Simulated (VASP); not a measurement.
# GePd (Pm-3m) in VASP: a series of runs, part 2 of 2

VASP 6.6.1.

### 3 Single point, PBE

Input file INCAR:

```
PREC = Accurate
ENCUT = 500
EDIFF = 1E-6
ISMEAR = 0
SIGMA = 0.02
LREAL = F
LASPH = T
NELM = 120
ALGO = Normal
ISIF = 2
LWAVE = F
LCHARG = T
GGA = PE
LELF = T
LVHAR = T
NBANDS = 19
GGA_COMPAT = F
```

Input file KPOINTS:

```
regular mesh
0
Gamma
  8 8 8
```

Input file POSCAR:

```
GePd
1.0
    3.1716700000      0.0000000000      0.0000000000
    0.0000000000      3.1716700000      0.0000000000
    0.0000000000      0.0000000000      3.1716700000
Ge Pd
1 1
Direct
    0.0000000000      0.0000000000      0.0000000000
    0.5000000000      0.5000000000      0.5000000000
```

Potentials or basis: VASP PAW PBE potentials, release 64 (Ge_d, Pd).

Command:

```
cat potpaw_PBE.64/Ge_d/POTCAR potpaw_PBE.64/Pd/POTCAR > POTCAR
mpirun -np 1 vasp_std > vasp.out
```

OUTCAR:

```text
PREC = Accurate
   ENCUT = 500
   EDIFF = 1E-6
   ISMEAR = 0
   LREAL = F
   LASPH = T
   NELM = 120
   ISIF = 2
   GGA = PE

 ion  position               nearest neighbor table
   1  0.000  0.000  0.000-   2 2.75   2 2.75   2 2.75   2 2.75   2 2.75   2 2.75   2 2.75   2 2.75

   2  0.500  0.500  0.500-   1 2.75   1 2.75   1 2.75   1 2.75   1 2.75   1 2.75   1 2.75   1 2.75

  LATTYP: Found a simple cubic cell.
 ALAT       =     3.1716700000

  Lattice vectors:

 A1 = (   3.1716700000,   0.0000000000,   0.0000000000)
 A2 = (   0.0000000000,   3.1716700000,   0.0000000000)
 A3 = (   0.0000000000,   0.0000000000,   3.1716700000)

Analysis of symmetry for initial positions (statically):
=====================================================================
 Subroutine PRICEL returns:
 Original cell was already a primitive cell.

 Routine SETGRP: Setting up the symmetry group for a
 simple cubic supercell.

 Subroutine GETGRP returns: Found 48 space group operations
 (whereof 48 operations were pure point group operations)
 out of a pool of 48 trial point group operations.

[... 152 lines left out ...]

 number of electron      24.0000005 magnetization

 Free energy of the ion-electron system (eV)
  ---------------------------------------------------
  ext. energy  EPLUGINS =         0.00000000
  ---------------------------------------------------
  free energy    TOTEN  =       -10.23971544 eV

  energy without entropy =      -10.23950478  energy(sigma->0) =      -10.23961011

 E-fermi :   9.0512     XC(G=0): -12.4300

 val. band max:        8.9232103679   @ k =   0.5000   0.3750   0.1250
 cond. band min:       9.0607217506   @ k =   0.2500   0.2500   0.0000
 fundamental gap:      0.1375113828
 Fermi energy:         9.0511830252

 k-point     1 :       0.0000    0.0000    0.0000
  band No.  band energies     occupation
      1     -15.7349      2.00000
      2     -15.7349      2.00000
      3     -15.6836      2.00000
      4     -15.6836      2.00000
      5     -15.6836      2.00000
      6      -2.9836      2.00000
[... 505 lines left out ...]
      6       0.4746      2.00000
[... 11 lines left out ...]
     18      23.3019      0.00000
     19      23.6313      0.00000

 [... further k-points ...]
[... 5 lines left out ...]
  --------------------------------------------------------------------------------------
  -------------------------------------------------------------------------------------
  Total        0.0920544      0.0920544      0.0920544      0.0000000     -0.0000000      0.0000000
  in kB        4.6226500      4.6226500      4.6226500      0.0000000     -0.0000000      0.0000000
  external PRESSURE =       4.6226500 kB  Pullay stress =       0.0000000 kB

 VOLUME and BASIS-vectors are now :
 -----------------------------------------------------------------------------
  energy-cutoff  :      500.00
  volume of cell :       31.91
      direct lattice vectors                 reciprocal lattice vectors
     3.171670000  0.000000000  0.000000000     0.315291313  0.000000000  0.000000000
     0.000000000  3.171670000  0.000000000     0.000000000  0.315291313  0.000000000
     0.000000000  0.000000000  3.171670000     0.000000000  0.000000000  0.315291313

 POSITION                                       TOTAL-FORCE (eV/Angst)
 -----------------------------------------------------------------------------------
      0.00000      0.00000      0.00000         0.000000      0.000000      0.000000
      1.58584      1.58584      1.58584         0.000000      0.000000      0.000000
 -----------------------------------------------------------------------------------
    total drift:                                0.000000      0.000000     -0.000000

  FREE ENERGIE OF THE ION-ELECTRON SYSTEM (eV)
  ---------------------------------------------------
  free  energy   TOTEN  =       -10.2397154413 eV

  energy  without entropy=      -10.2395047832  energy(sigma->0) =      -10.23961011
```

OSZICAR:

```text
N       E                     dE             d eps       ncg     rms          rms(c)
DAV:   1     0.144135712500E+03    0.14414E+03   -0.12104E+04  1576   0.304E+03
DAV:   2     0.334704223223E+01   -0.14079E+03   -0.13513E+03  1350   0.502E+02
DAV:   3    -0.101805721334E+02   -0.13528E+02   -0.13414E+02  1467   0.995E+01
DAV:   4    -0.104538621861E+02   -0.27329E+00   -0.27314E+00  1495   0.138E+01
DAV:   5    -0.104594780479E+02   -0.56159E-02   -0.56156E-02  1517   0.222E+00    0.661E+00
DAV:   6    -0.102922868540E+02    0.16719E+00   -0.13730E+00  1444   0.789E+00    0.363E+00
DAV:   7    -0.102503851146E+02    0.41902E-01   -0.16828E-01  1616   0.392E+00    0.222E+00
DAV:   8    -0.102400600138E+02    0.10325E-01   -0.22865E-02  1617   0.133E+00    0.204E-01
DAV:   9    -0.102397569241E+02    0.30309E-03   -0.89994E-04  1736   0.455E-01    0.115E-01
DAV:  10    -0.102397129456E+02    0.43979E-04   -0.25121E-04  1787   0.267E-01    0.284E-02
DAV:  11    -0.102397145917E+02   -0.16461E-05   -0.16802E-05  1545   0.341E-02    0.492E-03
DAV:  12    -0.102397154413E+02   -0.84967E-06   -0.11386E-06  1035   0.103E-02
   1 F= -.10239715E+02 E0= -.10239610E+02  d E =-.210658E-03
```

stdout:

```text
POSCAR found type information on POSCAR GePd
 POSCAR found :  2 types and       2 ions
 scaLAPACK will be used
 LDA part: xc-table for (Slater+PW92), standard interpolation
 POSCAR, INCAR and KPOINTS ok, starting setup
 FFT: planning ... GRIDC
 FFT: planning ... GRID_SOFT
 FFT: planning ... GRID
 WAVECAR not read
 entering main loop
```

Wall time 6 s (1 thread of Intel Xeon 6975P-C (Granite Rapids), shared host); peak memory 0.15 GiB.

Results:

```
Free energy            : -10.2397 eV
Pressure               : 0.5 GPa
Band gap on the k mesh : zero (band 12 reaches 12.13 eV, above the bottom of band 13 at 8.16 eV)
```

Levels at points of the mesh, in eV from the Fermi level:
```
           k point  band 10  band 11  band 12  band 13  band 14  band 15
(0.00, 0.00, 0.00)    -2.34    -2.34     2.29     2.29     2.29     6.34
(0.50, 0.00, 0.00)    -3.53    -2.27    -1.13     6.35     6.35     8.08
(0.50, 0.50, 0.00)    -2.97    -2.97    -1.60    -0.48     2.30     5.47
(0.50, 0.50, 0.50)    -1.55    -1.55     3.08     3.08     3.08     3.22
```

### 4 Single point, PBE

Input file INCAR:

```
SYSTEM = GePd
PREC = Accurate
ENCUT = 500
EDIFF = 1E-6
ISMEAR = 0
SIGMA = 0.020999999999999998
LREAL = .False.
LASPH = .True.
NELM = 120
ALGO = Normal
ISIF = 2
LWAVE = .False.
LCHARG = .False.
GGA = PE
NBANDS = 19
GGA_COMPAT = .False.
```

Input file KPOINTS:

```
regular mesh
0
Gamma
  8 8 8
  0 0 0
```

POSCAR is that of step 3.

Command:

```
cat potpaw_PBE.64/Ge_d/POTCAR potpaw_PBE.64/Pd/POTCAR > POTCAR
mpirun -np 1 vasp_std > vasp.out
```

Run time: 5.9 s. Hardware: 1 thread of Intel Xeon 6975P-C (Granite Rapids), shared host; peak memory 0.15 GiB.

It converged, with:

| Item | Value |
| --- | --- |
| Free energy | -10.2397 eV |
| Pressure | 0.5 GPa |
| Band gap on the k mesh | zero (band 12 reaches 12.13 eV, above the bottom of band 13 at 8.16 eV) |

Levels at points of the mesh, in eV from the Fermi level:
| k point | band 8 | band 9 | band 10 | band 11 | band 12 | band 13 | band 14 | band 15 | band 16 | band 17 |
| --- | --- | --- | --- | --- | --- | --- | --- | --- | --- | --- |
| (0.00, 0.00, 0.00) | -4.25 | -2.34 | -2.34 | -2.34 | 2.29 | 2.29 | 2.29 | 6.34 | 9.39 | 9.39 |
| (0.50, 0.00, 0.00) | -3.92 | -3.53 | -3.53 | -2.27 | -1.13 | 6.35 | 6.35 | 8.08 | 8.55 | 9.99 |
| (0.50, 0.50, 0.00) | -3.57 | -3.57 | -2.97 | -2.97 | -1.60 | -0.48 | 2.30 | 5.47 | 11.84 | 11.84 |
| (0.50, 0.50, 0.50) | -5.67 | -5.08 | -1.55 | -1.55 | 3.08 | 3.08 | 3.08 | 3.22 | 3.22 | 3.22 |

### 5 Single point, PBE

Input file INCAR:

```
SYSTEM = GePd
  PREC = Accurate
  ENCUT = 500
  EDIFF = 1E-6
  ISMEAR = 0
  SIGMA = 0.022
  LREAL = .False.
  LASPH = .True.
  NELM = 120
  ALGO = Normal
  ISIF = 2
  LWAVE = .False.
  LCHARG = .False.
  GGA = PE
  NBANDS = 19
  GGA_COMPAT = .False.
```

Input file KPOINTS:

```
Automatic mesh
0
Gamma
  8 8 8
  0 0 0
```

POSCAR is that of step 4.

Command:

```
cat potpaw_PBE.64/Ge_d/POTCAR potpaw_PBE.64/Pd/POTCAR > POTCAR
mpirun -np 1 vasp_std > vasp.out
```

Run time: 5.8 s. Hardware: 1 thread of Intel Xeon 6975P-C (Granite Rapids), shared host; peak memory 0.15 GiB.

The run converged. Its results:

```
Free energy            : -10.2397 eV
Pressure               : 0.5 GPa
Band gap on the k mesh : zero (band 12 reaches 12.13 eV, above the bottom of band 13 at 8.16 eV)
```

Levels at points of the mesh, in eV from the Fermi level:
| k point | band 10 | band 11 | band 12 | band 13 | band 14 | band 15 |
| --- | --- | --- | --- | --- | --- | --- |
| (0.00, 0.00, 0.00) | -2.34 | -2.34 | 2.29 | 2.29 | 2.29 | 6.34 |
| (0.50, 0.00, 0.00) | -3.53 | -2.27 | -1.13 | 6.35 | 6.35 | 8.08 |
| (0.50, 0.50, 0.00) | -2.97 | -2.97 | -1.60 | -0.48 | 2.30 | 5.47 |
| (0.50, 0.50, 0.50) | -1.55 | -1.55 | 3.08 | 3.08 | 3.08 | 3.22 |

### 6 Single point, PBE

Input file INCAR:

```
PREC = Accurate
ENCUT = 500
EDIFF = 1E-6
ISMEAR = 0
SIGMA = 0.023
LREAL = F
LASPH = T
NELM = 120
ALGO = Normal
ISIF = 2
LWAVE = F
LCHARG = F
GGA = PE
NBANDS = 19
GGA_COMPAT = F
```

Input file KPOINTS:

```
regular mesh
0
Gamma
  8 8 8
```

POSCAR is that of step 5.

Potentials or basis: VASP PAW PBE potentials, release 64 (Ge_d, Pd).

Command:

```
cat potpaw_PBE.64/Ge_d/POTCAR potpaw_PBE.64/Pd/POTCAR > POTCAR
mpirun -np 1 vasp_std > vasp.out
```

Run time: 5.9 s. Hardware: 1 thread of Intel Xeon 6975P-C (Granite Rapids), shared host; peak memory 0.14 GiB.

Results (log left out):

```
Free energy            : -10.2397 eV
Pressure               : 0.5 GPa
Band gap on the k mesh : zero (band 12 reaches 12.13 eV, above the bottom of band 13 at 8.16 eV)
```

Levels at points of the mesh, in eV from the Fermi level:
| k point | band 8 | band 9 | band 10 | band 11 | band 12 | band 13 | band 14 | band 15 | band 16 | band 17 |
| --- | --- | --- | --- | --- | --- | --- | --- | --- | --- | --- |
| (0.00, 0.00, 0.00) | -4.25 | -2.34 | -2.34 | -2.34 | 2.29 | 2.29 | 2.29 | 6.34 | 9.39 | 9.39 |
| (0.50, 0.00, 0.00) | -3.92 | -3.53 | -3.53 | -2.27 | -1.13 | 6.35 | 6.35 | 8.08 | 8.55 | 9.99 |
| (0.50, 0.50, 0.00) | -3.57 | -3.57 | -2.97 | -2.97 | -1.60 | -0.48 | 2.30 | 5.47 | 11.84 | 11.84 |
| (0.50, 0.50, 0.50) | -5.67 | -5.08 | -1.55 | -1.55 | 3.08 | 3.08 | 3.08 | 3.22 | 3.22 | 3.22 |

### 7 Overview

| smearing | gap on the mesh (eV) | pressure (GPa) |
| --- | --- | --- |
| gaussian 0.019 eV | none | 0.5 |
| gaussian 0.02 eV | none | 0.5 |
| gaussian 0.021 eV | none | 0.5 |
| gaussian 0.022 eV | none | 0.5 |
| gaussian 0.023 eV | none | 0.5 |

Alike in all rows: task single point; level PBE; potentials or basis VASP PAW PBE potentials, release 64 (Ge_d, Pd); no spin polarisation; cell as given; k mesh 8 × 8 × 8; cutoff (eV) 500.

Every run on the cell as given and a fine mesh finds a metal.

Absolute energies hang on the potentials; compare differences alone.
